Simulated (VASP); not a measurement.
# MgCO2 in VASP: notebook

Runs on MgCO2. Level: PBE+D3(BJ). Tasks: single point.

All numbers are computed with VASP 6.6.1; they aren't measurements. Logs are shortened: lines on timing, memory, paths and dates and some standing lists are left out, and cuts for length are marked.

## 1. The cell of the first run

The cell holds a slab with vacuum, 4 atoms: a = 3.295 Å, b = 3.295 Å, c = 19.150 Å, α = 90.00°, β = 90.00°, γ = 120.00°.

The cell was built by a generator and needn't be a form met in nature.

## 2. Single point, PBE+D3(BJ) (CO held 3.10 Å above the top plane over (0/6, 1/6) of the surface cell)

File INCAR:

```
PREC = Accurate
ENCUT = 520
EDIFF = 1E-6
ISMEAR = 0
SIGMA = 0.05
LREAL = F
LASPH = T
NELM = 100
ALGO = Normal
ISIF = 2
LWAVE = F
LCHARG = T
LDIPOL = T
IDIPOL = 3
DIPOL = 0.5 0.5 0.305
GGA = PE
IVDW = 12
LELF = T
LVHAR = T
LVACPOTAV = T
NBANDS = 17
```

File KPOINTS:

```
regular mesh
0
Gamma
  9 9 1
```

File POSCAR:

```
MgCO2
1.0
    3.2945171172      0.0000000000      0.0000000000
   -1.6472585586      2.8531355167      0.0000000000
    0.0000000000      0.0000000000     19.1500000000
Mg O C
1 2 1
Direct
    0.3333333333      0.6666666667      0.2088772846
    0.6666666667      0.3333333333      0.2088772846
    0.3333333333      0.8333333333      0.3707571802
    0.3333333333      0.8333333333      0.4308093995
```

Potentials or basis: VASP PAW PBE potentials, release 64 (Mg, O, C).

The run is started by

```console
$ cat potpaw_PBE.64/Mg/POTCAR potpaw_PBE.64/O/POTCAR potpaw_PBE.64/C/POTCAR > POTCAR
$ mpirun -np 1 vasp_std > vasp.out
```

OUTCAR:

```text
PREC = Accurate
   ENCUT = 520
   EDIFF = 1E-6
   ISMEAR = 0
   LREAL = F
   LASPH = T
   NELM = 100
   ISIF = 2
   GGA = PE
   IVDW = 12
 IVDW          = 12

 ion  position               nearest neighbor table
   1  0.333  0.667  0.209-   2 1.90   2 1.90   2 1.90
   2  0.667  0.333  0.209-   1 1.90   1 1.90   1 1.90
   3  0.333  0.833  0.371-   4 1.15
   4  0.333  0.833  0.431-   3 1.15

  LATTYP: Found a hexagonal cell.
 ALAT       =     3.2945171172
 C/A-ratio  =     5.8126879657

  Lattice vectors:

 A1 = (   3.2945171172,   0.0000000000,   0.0000000000)
 A2 = (  -1.6472585586,   2.8531355167,   0.0000000000)
 A3 = (   0.0000000000,   0.0000000000,  19.1500000000)

Analysis of symmetry for initial positions (statically):
=====================================================================
 Subroutine PRICEL returns:
 Original cell was already a primitive cell.

 Routine SETGRP: Setting up the symmetry group for a
 hexagonal supercell.

 Subroutine GETGRP returns: Found  1 space group operations
 (whereof  1 operations were pure point group operations)
 out of a pool of 24 trial point group operations.

The static configuration has the point symmetry C_1 .

Analysis of symmetry for dynamics (positions and initial velocities):
=====================================================================
 Subroutine PRICEL returns:
 Original cell was already a primitive cell.

 Routine SETGRP: Setting up the symmetry group for a
 hexagonal supercell.

 Subroutine GETGRP returns: Found  1 space group operations
 (whereof  1 operations were pure point group operations)
 out of a pool of 24 trial point group operations.

The dynamic configuration has the point symmetry C_1 .

 Subroutine INISYM returns: Found  1 space group operations
 (whereof  1 operations are pure point group operations),
 and found     1 'primitive' translations

----------------------------------------------------------------------------------------

                                     Primitive cell

  volume of cell :     180.0043

  direct lattice vectors                    reciprocal lattice vectors
     3.294517117  0.000000000  0.000000000     0.303534620  0.175245794  0.000000000
    -1.647258559  2.853135517  0.000000000     0.000000000  0.350491589  0.000000000
     0.000000000  0.000000000 19.150000000     0.000000000  0.000000000  0.052219321

  length of vectors
     3.294517117  3.294517117 19.150000000     0.350491589  0.350491589  0.052219321

  position of ions in fractional coordinates (direct lattice)
     0.333333333  0.666666667  0.208877285
     0.666666667  0.333333333  0.208877285
     0.333333333  0.833333333  0.370757180
     0.333333333  0.833333333  0.430809399

  ion indices of the primitive-cell ions
   primitive index   ion index
                 1           1
                 2           2
                 3           3
                 4           4

----------------------------------------------------------------------------------------

 KPOINTS: regular mesh

Automatic generation of k-mesh.
 Grid dimensions read from file:
 generate k-points for:    9    9    1

 Generating k-lattice:

  Cartesian coordinates                     Fractional coordinates (reciprocal lattice)
     0.033726069  0.019471755  0.000000000     0.111111111  0.000000000  0.000000000
     0.000000000  0.038943510  0.000000000     0.000000000  0.111111111  0.000000000
     0.000000000  0.000000000  0.052219321     0.000000000  0.000000000  1.000000000

  Length of vectors
     0.038943510  0.038943510  0.052219321

  Shift w.r.t. Gamma in fractional coordinates (k-lattice)
     0.000000000  0.000000000  0.000000000

 Subroutine IBZKPT returns following result:
 ===========================================

 Found     41 irreducible k-points:

 Following reciprocal coordinates:
            Coordinates               Weight
  0.000000  0.000000  0.000000      1.000000
  0.111111 -0.000000  0.000000      2.000000
  0.000000  0.111111  0.000000      2.000000
 -0.111111  0.111111  0.000000      2.000000
  0.222222 -0.000000  0.000000      2.000000
  0.000000  0.222222  0.000000      2.000000
[... 16 lines left out ...]
  0.333333  0.111111  0.000000      2.000000
 -0.111111  0.444444  0.000000      2.000000
 [... further k-points ...]
   k-points           NKPTS =     41   k-points in BZ     NKDIM =     41   number of bands    NBANDS=     17
   number of dos      NEDOS =    301   number of ions     NIONS =      4
   total plane-waves  NPLWV = 112896
   dimension x,y,z NGX =    28 NGY =   28 NGZ =  144
   dimension x,y,z NGXF=    56 NGYF=   56 NGZF=  288
   ions per type =               1   2   1
   NGX,Y,Z   is equivalent  to a cutoff of  14.13, 14.13, 12.50 a.u.
   NGXF,Y,Z  is equivalent  to a cutoff of  28.26, 28.26, 25.00 a.u.
 SYSTEM =  unknown system
   PREC   = accura    normal or accurate (medium, high low for compatibility)
   ISTART =      0    job   : 0-new  1-cont  2-samecut
   ICHARG =      2    charge: 1-file 2-atom 10-const
   ISPIN  =      1    spin polarized calculation?
   LNONCOLLINEAR =      F non collinear calculations
   LSORBIT =      F    spin-orbit coupling
   LASPH  =      T    aspherical Exc in radial PAW
   ENCUT  =  520.0 eV  38.22 Ry    6.18 a.u.   6.13  6.13 35.61*2*pi/ulx,y,z
   NELM   =    100;   NELMIN=  2; NELMDL= -5     # of ELM steps
   EDIFF  = 0.1E-05   stopping-criterion for ELM
   LREAL  =      F    real-space projection
   EDIFFG = 0.1E-04   stopping-criterion for IOM
   NSW    =      0    number of steps for IOM
   IBRION =     -1    ionic relax: 0-MD 1-quasi-New 2-CG
   NFREE  =      0    steps in history (QN), initial steepest desc. (CG)
   ISIF   =      2    stress and relaxation
   ISYM   =      2    0-nonsym 1-usesym 2-fastsym
   POTIM  = 0.5000    time-step for ionic-motion
   TEBEG  =    0.0;   TEEND  =   0.0 temperature during run
   PSTRESS=    0.0 pullay stress
   NELECT =      18.0000    total number of electrons
   NUPDOWN=      -1.0000    fix difference up-down
   EMIN   =  10.00;   EMAX   =-10.00  energy-range for DOS
   EFERMI =   0.00;   METHOD = LEGACY
   ISMEAR =     0;   SIGMA  =   0.05  broadening in eV -4-tet -1-fermi 0-gaus
   EFERMI_NEDOS =   21; number of points for ismear=-14 and -15
   IALGO  =     38    algorithm
   IMIX   =      4    mixing-type and parameters
     AMIX     =   0.40;   BMIX     =  1.00
     AMIX_MAG =   1.60;   BMIX_MAG =  1.00
  volume/ion in A,a.u.               =      45.00       303.68
  Fermi-wavevector in a.u.,A,eV,Ry     =   0.759868  1.435942  7.855990  0.577399
  Thomas-Fermi vector in A             =   1.858758
   LORBIT       =      0    0 simple, 1 ext, 2 COOP (PROOUT), +10 PAW based schemes
   GGA     = PE    functional components
   LHFCALC =     F    Hartree Fock is set to
   AEXX    =    0.0000 exact exchange contribution
   IVDW    =    12    specifies the selected vdW correction
   LEPSILON=     F    determine dielectric tensor
   LRPA    =     F    only Hartree local field effects (RPA)
 non-spin polarized calculation
 Gauss-broadening in eV      SIGMA  =   0.05
  energy-cutoff  :      520.00
  volume of cell :      180.00
 maximum number of plane-waves:      4914
 NGX is ok and might be reduce to    28
   NGX = 13   NGY = 13   NGZ = 71

 dipolmoment           0.000000      0.000000     -0.012387 electrons x Angstroem

 number of electron      17.9999997 magnetization

 dipolmoment           0.000000      0.000000      0.015703 electrons x Angstroem

 Free energy of the ion-electron system (eV)
  ---------------------------------------------------
  ext. energy  EPLUGINS =         0.00000000
  ---------------------------------------------------
  free energy    TOTEN  =       -25.68589394 eV

  energy without entropy =      -25.68589394  energy(sigma->0) =      -25.68589394

 E-fermi :  -3.5279     XC(G=0):  -3.4229

 val. band max:       -3.7981067159   @ k =   0.3333   0.3333   0.0000
 cond. band min:      -2.0806882276   @ k =  -0.4444   0.4444   0.0000
 fundamental gap:      1.7174184883
 Fermi energy:        -3.5278615170

 k-point     1 :       0.0000    0.0000    0.0000
  band No.  band energies     occupation
      1     -28.0736      2.00000
      2     -19.1390      2.00000
      3     -13.1373      2.00000
      4      -9.9489      2.00000
      5      -9.9430      2.00000
      6      -8.7011      2.00000
[... 9 lines left out ...]
     16       3.4789      0.00000
     17       3.9529      0.00000

 k-point     2 :       0.1111   -0.0000    0.0000
  band No.  band energies     occupation
      1     -28.0576      2.00000
      2     -19.0927      2.00000
      3     -13.1004      2.00000
      4     -10.1501      2.00000
      5      -9.9777      2.00000
      6      -8.5262      2.00000
[... 9 lines left out ...]
     16       3.7419      0.00000
     17       4.1906      0.00000

 k-point     3 :       0.0000    0.1111    0.0000
  band No.  band energies     occupation
      1     -28.0576      2.00000
      2     -19.0927      2.00000
      3     -13.1004      2.00000
      4     -10.1506      2.00000
      5      -9.9772      2.00000
      6      -8.5261      2.00000
[... 9 lines left out ...]
     16       3.7426      0.00000
     17       4.1906      0.00000

 k-point     4 :      -0.1111    0.1111    0.0000
  band No.  band energies     occupation
      1     -28.0576      2.00000
      2     -19.0927      2.00000
      3     -13.1003      2.00000
      4     -10.1548      2.00000
      5      -9.9731      2.00000
      6      -8.5262      2.00000
[... 9 lines left out ...]
     16       3.7390      0.00000
     17       4.1913      0.00000
[... 343 lines left out ...]
      1     -27.9851      2.00000
      2     -18.8795      2.00000
      3     -12.9318      2.00000
      4     -10.7770      2.00000
      5     -10.1582      2.00000
      6      -7.9254      2.00000
[... 9 lines left out ...]
     16       4.9716      0.00000
     17       5.6248      0.00000

 k-point    23 :       0.3333    0.1111    0.0000
  band No.  band energies     occupation
      1     -27.9461      2.00000
      2     -18.7617      2.00000
      3     -12.8403      2.00000
      4     -11.0341      2.00000
      5     -10.2615      2.00000
      6      -7.6213      2.00000
[... 9 lines left out ...]
     16       5.8739      0.00000
     17       6.1383      0.00000

 k-point    24 :      -0.1111    0.4444    0.0000
  band No.  band energies     occupation
      1     -27.9461      2.00000
      2     -18.7617      2.00000
      3     -12.8399      2.00000
      4     -11.0365      2.00000
      5     -10.2596      2.00000
      6      -7.6213      2.00000
[... 9 lines left out ...]
     16       5.9583      0.00000
     17       6.1620      0.00000

 [... further k-points ...]

------------------------ aborting loop because EDIFF is reached ----------------------------------------

 Edisp (eV)   -0.34151

 E8    (eV) :    -0.1204

  FORCE on cell =-STRESS in cart. coord.  units (eV):
  Direction    XX          YY          ZZ          XY          YZ          ZX
  --------------------------------------------------------------------------------------
  -------------------------------------------------------------------------------------
  Total       0.23672     0.28216    -0.96334     0.02084    -0.06856     0.01343
  in kB       2.10703     2.51145    -8.57446     0.18550    -0.61021     0.11952
  external pressure =       -1.32 kB  Pullay stress =        0.00 kB

 VOLUME and BASIS-vectors are now :
 -----------------------------------------------------------------------------
  energy-cutoff  :      520.00
  volume of cell :      180.00
      direct lattice vectors                 reciprocal lattice vectors
     3.294517117  0.000000000  0.000000000     0.303534620  0.175245794  0.000000000
    -1.647258559  2.853135517  0.000000000     0.000000000  0.350491589  0.000000000
     0.000000000  0.000000000 19.150000000     0.000000000  0.000000000  0.052219321

 POSITION                                       TOTAL-FORCE (eV/Angst)
 -----------------------------------------------------------------------------------
     -0.00000      1.90209      4.00000        -0.005540      0.008119      0.025877
      1.64726      0.95105      4.00000         0.000243      0.018304     -0.001459
     -0.27454      2.37761      7.10000         0.007817     -0.038345      0.686186
     -0.27454      2.37761      8.25000        -0.002521      0.011922     -0.710604
 -----------------------------------------------------------------------------------
    total drift:                                0.000151      0.000124     -0.000543

  FREE ENERGIE OF THE ION-ELECTRON SYSTEM (eV)
  ---------------------------------------------------
  free  energy   TOTEN  =       -26.0273999490 eV

  energy  without entropy=      -26.0273999490  energy(sigma->0) =      -26.02739995

 vacuum level on the upper side and lower side of the slab         2.067         1.764
```

It took 2.1 min on 1 thread of AMD EPYC 9R45 (Zen 5), shared host; peak memory 0.37 GiB.

Results:

| Property | Result |
| --- | --- |
| Free energy | -26.0274 eV |
| Largest force | 0.711 eV/Å |
| Band gap on the k mesh | 1.72 eV, indirect (least direct gap 1.80 eV) |
| Dispersion energy per atom | -0.085 eV |
| Ionisation potential of the upper face | 5.87 eV |

Forces in eV/Å, atoms in the order of the input:
```
Mg  -0.006  0.008  0.026
O    0.000  0.018 -0.001
O    0.008 -0.038  0.686
C   -0.003  0.012 -0.711
```

Caveat: the standard files for N, O and F lose accuracy on very short bonds.

## 3. Single point, PBE+D3(BJ) (CO held 3.10 Å above the top plane over (1/6, 2/6) of the surface cell)

File INCAR:

```
SYSTEM = MgCO2
PREC     = Accurate       ! precision mode
ENCUT    = 520            ! plane-wave cutoff, eV
EDIFF    = 1E-6           ! SCF threshold, eV
ISMEAR   = 0              ! smearing method
SIGMA    = 0.05           ! smearing width, eV
LREAL    = .False.        ! projectors in reciprocal space
LASPH    = .True.         ! aspherical terms in the spheres
NELM     = 100            ! most SCF steps
ALGO     = Fast           ! electronic algorithm
ISIF     = 2              ! what is computed and relaxed
LWAVE    = .False.        ! write WAVECAR
LCHARG   = .False.        ! write CHGCAR
LDIPOL   = .True.       
IDIPOL   = 3            
DIPOL    = 0.5 0.5 0.305
GGA      = PE             ! functional
IVDW     = 12             ! dispersion correction
NBANDS   = 17             ! bands
```

File KPOINTS:

```
regular mesh
0
Gamma
  9 9 1
  0 0 0
```

Changes to POSCAR since step 2:

```diff
@@ -10,3 +10,3 @@
     0.6666666667      0.3333333333      0.2088772846
-    0.3333333333      0.8333333333      0.3707571802
-    0.3333333333      0.8333333333      0.4308093995
+    0.5000000000      1.0000000000      0.3707571802
+    0.5000000000      1.0000000000      0.4308093995
```

Potentials or basis: VASP PAW PBE potentials, release 64 (Mg, O, C).

The run is started by

```console
$ cat potpaw_PBE.64/Mg/POTCAR potpaw_PBE.64/O/POTCAR potpaw_PBE.64/C/POTCAR > POTCAR
$ mpirun -np 1 vasp_std > vasp.out
```

Run time: 96 s. Hardware: 1 thread of AMD EPYC 9R45 (Zen 5), shared host; peak memory 0.34 GiB.

The run converged. Its results:

```yaml
Free_energy: -26.0087 eV
Largest_force: 0.730 eV/Å
Band_gap_on_the_k_mesh: 1.72 eV, indirect (least direct gap 1.81 eV)
Dispersion_energy_per_atom: -0.085 eV
```

Forces on the atoms (eV/Å):
```
Mg   0.000  0.009 -0.012
O    0.000  0.039 -0.015
O    0.000 -0.069  0.726
C    0.000  0.021 -0.699
```

Levels at points of the mesh, in eV from the valence-band top:
```tsv
k point	band 6	band 7	band 8	band 9	band 10	band 11	band 12	band 13
(0.00, 0.00, 0.00)	-4.90	-0.90	-0.33	-0.33	3.62	4.03	4.03	5.28
```

Caveat: the standard files for N, O and F lose accuracy on very short bonds.
